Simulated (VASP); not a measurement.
Computed with PBEsol GGA, VASP's PBE PAW potentials (set 64) (plane waves; VASP 6.6.1).

VASP ran on this input.

### INCAR
```
ALGO=Normal
EDIFF=1E-6
EDIFFG=-0.02
ENCUT=500
GGA=PS
IBRION=2
ISIF=3
ISMEAR=0
LASPH=.TRUE.
LCHARG=.FALSE.
LMAXMIX=4
LREAL=.FALSE.
LWAVE=.FALSE.
NELM=100
NSW=40
PREC=Accurate
PSTRESS=50
SIGMA=0.05
SYSTEM=MgSe
```

### POSCAR
```
MgSe
1
    0.0000000000     2.7238224524     2.7238224524
    2.7238224524     0.0000000000     2.7238224524
    2.7238224524     2.7238224524     0.0000000000
Mg Se
1 1
Direct
  0.0000000000   0.0000000000   0.0000000000
  0.5000000000   0.5000000000   0.5000000000
```

KPOINTS:
```
Regular mesh
0
gamma
  8 8 8
```

POTCAR, in this order: Mg Se (PBE.64 set). Program: vasp_std.

Energy and stress use the plane-wave basis of the starting cell.

Task: Estimate the energy per atom (σ→0), volume per atom, band gap (on the k-mesh).

Result: 
```yaml
energy per atom (σ→0): -4.034 eV/atom
band gap (on the k-mesh): 1.87 eV
volume_per_atom: 18.91 Å^3/atom
```

OSZICAR:
```
...
       N       E                     dE             d eps       ncg     rms          rms(c)
DAV:   1    -0.808411026504E+01   -0.53807E-01   -0.34893E-01   560   0.359E+00    0.698E-01
DAV:   2    -0.806986436683E+01    0.14246E-01   -0.32365E-02   480   0.987E-01    0.244E-01
DAV:   3    -0.806754396059E+01    0.23204E-02   -0.11800E-02   496   0.570E-01    0.131E-01
DAV:   4    -0.806750980184E+01    0.34159E-04   -0.98398E-05   512   0.821E-02    0.804E-02
DAV:   5    -0.806749365584E+01    0.16146E-04   -0.29751E-05   520   0.423E-02    0.130E-02
DAV:   6    -0.806749352211E+01    0.13373E-06   -0.29248E-07   296   0.507E-03
   3 F= -.68871259E+01 E0= -.68871259E+01  d E =-.425153E-01
```

The compound is MgSe in the rock salt structure. This run relaxes it under an external pressure of 5 GPa. Symmetry was kept, so distortions that lower it aren't found.
